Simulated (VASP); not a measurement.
# LiCa (Fm-3m) in VASP: further runs

One crystal, LiCa, is run at these levels: PBE; tasks: single point, relaxation of cell and atoms.

Everything below comes from runs of VASP 6.6.1. Logs are shortened: lines on timing, memory, paths and dates and some standing lists are left out, and cuts for length are marked.

## 1. Starting point

The structure is cubic, space group Fm-3m (No. 225). Conventional cell: a = 5.472 Å, b = 5.472 Å, c = 5.472 Å, α = 90.00°, β = 90.00°, γ = 90.00°. Around Li (site symmetry m-3m) lie 6 Ca at 2.74 Å. Ca (site symmetry m-3m) is surrounded by 6 Li at 2.74 Å.

The cell was built by a generator and needn't be a form met in nature.

## 2. Single point, PBE

INCAR reads:

```
PREC = Accurate
ENCUT = 520
EDIFF = 1E-7
ISMEAR = 0
SIGMA = 0.1
LREAL = F
LASPH = T
NELM = 100
ALGO = Normal
ISIF = 2
LWAVE = F
LCHARG = F
GGA = PE
NBANDS = 14
```

KPOINTS reads:

```
Automatic mesh
0
Gamma
  6 6 6
```

POSCAR reads:

```
LiCa
1.0
    0.0000000000      2.7359411918      2.7359411918
    2.7359411918      0.0000000000      2.7359411918
    2.7359411918      2.7359411918      0.0000000000
Li Ca
1 1
Direct
    0.0000000000      0.0000000000      0.0000000000
    0.5000000000      0.5000000000      0.5000000000
```

Potentials or basis: VASP PAW PBE potentials, release 64 (Li_sv, Ca_sv).

Launch:

```bash
> cat potpaw_PBE.64/Li_sv/POTCAR potpaw_PBE.64/Ca_sv/POTCAR > POTCAR
> mpirun -np 1 vasp_std > vasp.out
```

OUTCAR:

```text
PREC = Accurate
   ENCUT = 520
   EDIFF = 1E-7
   ISMEAR = 0
   LREAL = F
   LASPH = T
   NELM = 100
   ISIF = 2
   GGA = PE

 ion  position               nearest neighbor table
   1  0.000  0.000  0.000-   2 2.74   2 2.74   2 2.74   2 2.74   2 2.74   2 2.74
   2  0.500  0.500  0.500-   1 2.74   1 2.74   1 2.74   1 2.74   1 2.74   1 2.74

  LATTYP: Found a face centered cubic cell.
 ALAT       =     5.4718823836

  Lattice vectors:

 A1 = (   0.0000000000,   2.7359411918,   2.7359411918)
 A2 = (   2.7359411918,   0.0000000000,   2.7359411918)
 A3 = (   2.7359411918,   2.7359411918,   0.0000000000)

Analysis of symmetry for initial positions (statically):
=====================================================================
 Subroutine PRICEL returns:
 Original cell was already a primitive cell.

 Routine SETGRP: Setting up the symmetry group for a
 face centered cubic supercell.

 Subroutine GETGRP returns: Found 48 space group operations
 (whereof 48 operations were pure point group operations)
 out of a pool of 48 trial point group operations.

The static configuration has the point symmetry O_h .

Analysis of symmetry for dynamics (positions and initial velocities):
=====================================================================
 Subroutine PRICEL returns:
 Original cell was already a primitive cell.

 Routine SETGRP: Setting up the symmetry group for a
 face centered cubic supercell.

 Subroutine GETGRP returns: Found 48 space group operations
 (whereof 48 operations were pure point group operations)
 out of a pool of 48 trial point group operations.

The dynamic configuration has the point symmetry O_h .

 Subroutine INISYM returns: Found 48 space group operations
 (whereof 48 operations are pure point group operations),
 and found     1 'primitive' translations

----------------------------------------------------------------------------------------

                                     Primitive cell

  volume of cell :      40.9591

  direct lattice vectors                    reciprocal lattice vectors
     0.000000000  2.735941192  2.735941192    -0.182752466  0.182752466  0.182752466
     2.735941192  0.000000000  2.735941192     0.182752466 -0.182752466  0.182752466
     2.735941192  2.735941192  0.000000000     0.182752466  0.182752466 -0.182752466

  length of vectors
     3.869205139  3.869205139  3.869205139     0.316536557  0.316536557  0.316536557

  position of ions in fractional coordinates (direct lattice)
     0.000000000  0.000000000  0.000000000
[... 80 lines left out ...]
   NELECT =      13.0000    total number of electrons
   NUPDOWN=      -1.0000    fix difference up-down
   EMIN   =  10.00;   EMAX   =-10.00  energy-range for DOS
   EFERMI =   0.00;   METHOD = LEGACY
   ISMEAR =     0;   SIGMA  =   0.10  broadening in eV -4-tet -1-fermi 0-gaus
   EFERMI_NEDOS =   21; number of points for ismear=-14 and -15
   IALGO  =     38    algorithm
   IMIX   =      4    mixing-type and parameters
     AMIX     =   0.40;   BMIX     =  1.00
     AMIX_MAG =   1.60;   BMIX_MAG =  1.00
  volume/ion in A,a.u.               =      20.48       138.20
  Fermi-wavevector in a.u.,A,eV,Ry     =   1.116707  2.110270 16.966931  1.247034
  Thomas-Fermi vector in A             =   2.253323
   LORBIT       =      0    0 simple, 1 ext, 2 COOP (PROOUT), +10 PAW based schemes
   GGA     = PE    functional components
   LHFCALC =     F    Hartree Fock is set to
   AEXX    =    0.0000 exact exchange contribution
   IVDW    =     0    specifies the selected vdW correction
   LEPSILON=     F    determine dielectric tensor
   LRPA    =     F    only Hartree local field effects (RPA)
 non-spin polarized calculation
 Gauss-broadening in eV      SIGMA  =   0.10
  energy-cutoff  :      520.00
  volume of cell :       40.96
 maximum number of plane-waves:      1113
 NGX is ok and might be reduce to    30
   NGX = 15   NGY = 15   NGZ = 15

 number of electron      13.0000002 magnetization

 Free energy of the ion-electron system (eV)
  ---------------------------------------------------
  ext. energy  EPLUGINS =         0.00000000
  ---------------------------------------------------
  free energy    TOTEN  =        -2.45012521 eV

  energy without entropy =       -2.43905716  energy(sigma->0) =       -2.44459118

 E-fermi :   3.4460     XC(G=0):  -8.8550

 val. band max:        3.4069808378   @ k =  -0.3333   0.1667   0.0000
 cond. band min:       3.5381467258   @ k =   0.5000   0.3333   0.0000
 fundamental gap:      0.1311658880
 Fermi energy:         3.4459853367

 k-point     1 :       0.0000    0.0000    0.0000
  band No.  band energies     occupation
      1     -43.6559      2.00000
      2     -37.7358      2.00000
      3     -18.7170      2.00000
      4     -18.7170      2.00000
      5     -18.7170      2.00000
      6      -1.0795      2.00000
      7       5.8138      0.00000
      8       5.8138      0.00000
      9       5.8138      0.00000
     10       6.9252      0.00000
     11       6.9252      0.00000
     12      10.1340      0.00000
     13      10.1340      0.00000
     14      10.1340      0.00000
[... 241 lines left out ...]
      1     -43.6529      2.00000
      2     -37.7150      2.00000
      3     -18.8663      2.00000
      4     -18.8123      2.00000
      5     -18.7828      2.00000
      6       2.9755      2.00000
      7       3.3423      1.85745
      8       3.3675      1.73320
      9       5.1361      0.00000
     10       7.7245      0.00000
     11       8.3362      0.00000
     12       8.3372      0.00000
     13       8.5636      0.00000
     14      10.4785      0.00000

------------------------ aborting loop because EDIFF is reached ----------------------------------------

  FORCE on cell =-STRESS in cart. coord.  units (eV):
  Direction    XX          YY          ZZ          XY          YZ          ZX
  --------------------------------------------------------------------------------------
  -------------------------------------------------------------------------------------
  Total        4.3537360      4.3537360      4.3537360      0.0000000      0.0000000     -0.0000000
  in kB      170.3030401    170.3030401    170.3030401      0.0000000      0.0000000     -0.0000000
  external PRESSURE =     170.3030401 kB  Pullay stress =       0.0000000 kB

 VOLUME and BASIS-vectors are now :
 -----------------------------------------------------------------------------
  energy-cutoff  :      520.00
  volume of cell :       40.96
      direct lattice vectors                 reciprocal lattice vectors
     0.000000000  2.735941192  2.735941192    -0.182752466  0.182752466  0.182752466
     2.735941192  0.000000000  2.735941192     0.182752466 -0.182752466  0.182752466
     2.735941192  2.735941192  0.000000000     0.182752466  0.182752466 -0.182752466

 POSITION                                       TOTAL-FORCE (eV/Angst)
 -----------------------------------------------------------------------------------
      0.00000      0.00000      0.00000         0.000000      0.000000      0.000000
      2.73594      2.73594      2.73594        -0.000000     -0.000000     -0.000000
 -----------------------------------------------------------------------------------
    total drift:                                0.000000     -0.000000      0.000000

  FREE ENERGIE OF THE ION-ELECTRON SYSTEM (eV)
  ---------------------------------------------------
  free  energy   TOTEN  =        -2.4501252094 eV

  energy  without entropy=       -2.4390571550  energy(sigma->0) =       -2.44459118
```

OSZICAR:

```text
N       E                     dE             d eps       ncg     rms          rms(c)
DAV:   1     0.904365727543E+02    0.90437E+02   -0.58458E+03   448   0.863E+02
DAV:   2     0.245488073721E+01   -0.87982E+02   -0.85766E+02   526   0.243E+02
DAV:   3    -0.228445435848E+01   -0.47393E+01   -0.46470E+01   726   0.450E+01
DAV:   4    -0.248262045538E+01   -0.19817E+00   -0.19800E+00   558   0.735E+00
DAV:   5    -0.248695654021E+01   -0.43361E-02   -0.43359E-02   646   0.102E+00    0.219E+00
DAV:   6    -0.246186739206E+01    0.25089E-01   -0.10832E-02   702   0.796E-01    0.128E+00
DAV:   7    -0.245008237077E+01    0.11785E-01   -0.20801E-02   678   0.100E+00    0.150E-01
DAV:   8    -0.245010249696E+01   -0.20126E-04   -0.59482E-04   550   0.228E-01    0.428E-02
DAV:   9    -0.245012649900E+01   -0.24002E-04   -0.16409E-04   684   0.840E-02    0.127E-02
DAV:  10    -0.245012576922E+01    0.72978E-06   -0.96174E-06   576   0.324E-02    0.205E-03
DAV:  11    -0.245012523015E+01    0.53907E-06   -0.88315E-07   672   0.731E-03    0.145E-03
DAV:  12    -0.245012520943E+01    0.20717E-07   -0.44059E-08   412   0.222E-03
   1 F= -.24501252E+01 E0= -.24445912E+01  d E =-.110681E-01
```

Run time: 9.4 s. Hardware: 1 thread of Intel Xeon Platinum 8488C (Sapphire Rapids), shared host; peak memory 0.16 GiB.

Results:

```
Free energy            : -2.4501 eV
Band gap on the k mesh : none (metal or under the smearing width)
```

Caveat: the cutoff is under 1.25 times the usual one of these potentials, so pressure, stress and relaxed cells hold a basis-set (Pulay) error.

## 3. Single point, PBE

This run uses another cell than the first one, of 33.30 Å³/atom, 1.626 times its volume.

INCAR reads:

```
PREC     = Accurate       # precision mode
ENCUT    = 520            # plane-wave cutoff, eV
EDIFF    = 1E-7           # SCF threshold, eV
ISMEAR   = 0              # smearing method
SIGMA    = 0.1            # smearing width, eV
LREAL    = F              # projectors in reciprocal space
LASPH    = T              # aspherical terms in the spheres
NELM     = 100            # most SCF steps
ALGO     = Normal         # electronic algorithm
ISIF     = 2              # what is computed and relaxed
LWAVE    = F              # write WAVECAR
LCHARG   = F              # write CHGCAR
GGA      = PE             # functional
NBANDS   = 14             # bands
```

KPOINTS is that of step 2.

POSCAR reads:

```
LiCa
1.0
    0.0000000000      3.2172662264      3.2172662264
    3.2172662264      0.0000000000      3.2172662264
    3.2172662264      3.2172662264      0.0000000000
Li Ca
1 1
Direct
    0.0000000000      0.0000000000      0.0000000000
    0.5000000000      0.5000000000      0.5000000000
```

Potentials or basis: VASP PAW PBE potentials, release 64 (Li_sv, Ca_sv).

Launch:

```bash
> cat potpaw_PBE.64/Li_sv/POTCAR potpaw_PBE.64/Ca_sv/POTCAR > POTCAR
> mpirun -np 1 vasp_std > vasp.out
```

Run time: 16 s. Hardware: 1 thread of Intel Xeon Platinum 8488C (Sapphire Rapids), shared host; peak memory 0.2 GiB.

Results (log left out):

```yaml
Free_energy: -3.4184 eV
Band_gap_on_the_k_mesh: none (metal or under the smearing width)
```

Levels at points of the mesh, in eV from the Fermi level:
```csv
k point,band 4,band 5,band 6,band 7,band 8,band 9
"(0.00, 0.00, 0.00)",-23.24,-23.24,-3.77,1.96,1.96,1.96
"(0.50, 0.00, 0.00)",-23.25,-23.25,-1.68,-0.88,1.28,1.28
"(0.50, 0.50, 0.00)",-23.25,-23.25,-0.64,-0.62,0.72,2.37
```

Caveat: the cutoff is under 1.25 times the usual one of these potentials, so pressure, stress and relaxed cells hold a basis-set (Pulay) error.

## 4. Relaxation of cell and atoms, PBE

INCAR reads:

```
PREC     = Accurate       # precision mode
ENCUT    = 600            # plane-wave cutoff, eV
EDIFF    = 1E-6           # SCF threshold, eV
ISMEAR   = 0              # smearing method
SIGMA    = 0.1            # smearing width, eV
LREAL    = False          # projectors in reciprocal space
LASPH    = True           # aspherical terms in the spheres
NELM     = 80             # most SCF steps
ALGO     = Normal         # electronic algorithm
ISIF     = 3              # what is computed and relaxed
LWAVE    = False          # write WAVECAR
LCHARG   = False          # write CHGCAR
GGA      = PE             # functional
IBRION   = 2              # ionic algorithm
NSW      = 90             # ionic steps
EDIFFG   = -0.04          # ionic threshold
```

KPOINTS reads:

```
regular mesh
0
Gamma
  6 6 6
```

POSCAR reads:

```
LiCa
1.0
    0.0000000000      2.7359411918      2.7359411918
    2.7359411918      0.0000000000      2.7359411918
    2.7359411918      2.7359411918      0.0000000000
Li Ca
1 1
Direct
    0.0000000000      0.0000000000      0.0000000000
    0.5000000000      0.5000000000      0.5000000000
```

Launch:

```bash
> cat potpaw_PBE.64/Li_sv/POTCAR potpaw_PBE.64/Ca_sv/POTCAR > POTCAR
> mpirun -np 1 vasp_std > vasp.out
```

Run time: 29 s. Hardware: 1 thread of Intel Xeon Platinum 8488C (Sapphire Rapids), shared host; peak memory 0.18 GiB.

It converged, with:

| Quantity | Value |
| --- | --- |
| Free energy | -3.3849 eV |
| Relaxed volume | 32.29 Å³/atom |
| Relaxed cell | a = 4.504 Å, b = 4.504 Å, c = 4.504 Å, α = 60.00°, β = 60.00°, γ = 60.00° |
| Space group after relaxing (to 0.05 Å) | Fm-3m (No. 225) |
| Energy gained by relaxing | 467.2 meV/atom |
| Ionic steps | 4 |
| Pressure after relaxing | 0.1 GPa |
| Band gap on the k mesh | none (metal or under the smearing width) |

The path:
```
step  energy change (eV)  largest force (eV/Å)  pressure (GPa)  volume (Å³)
   1              0.0000                0.0000           17.04        40.96
   2             -0.8311                0.0000            3.85        55.28
   3             -0.9292                0.0000            0.74        62.48
   4             -0.9343                0.0000            0.05        64.59
```

Final structure:
```
Li Ca
1.0
     0.00000    3.18449    3.18449
     3.18449    0.00000    3.18449
     3.18449    3.18449    0.00000
Li Ca
1 1
Direct
  0.00000 0.00000 0.00000
  0.50000 0.50000 0.50000
```

Levels at points of the mesh, in eV from the Fermi level:
```tsv
k point	band 3	band 4	band 5	band 6	band 7	band 8	band 9	band 10
(0.00, 0.00, 0.00)	-23.19	-23.19	-23.19	-3.83	1.98	1.98	1.98	2.60
(0.50, 0.00, 0.00)	-23.22	-23.19	-23.19	-1.72	-0.87	1.27	1.27	3.20
(0.50, 0.50, 0.00)	-23.22	-23.20	-23.20	-0.65	-0.64	0.69	2.40	2.40
```

Caveat: the cutoff is under 1.25 times the usual one of these potentials, so pressure, stress and relaxed cells hold a basis-set (Pulay) error; the volume moved by over 15 % at a fixed basis, so the end points are rough.

(Part 1 of 2 ends here.)
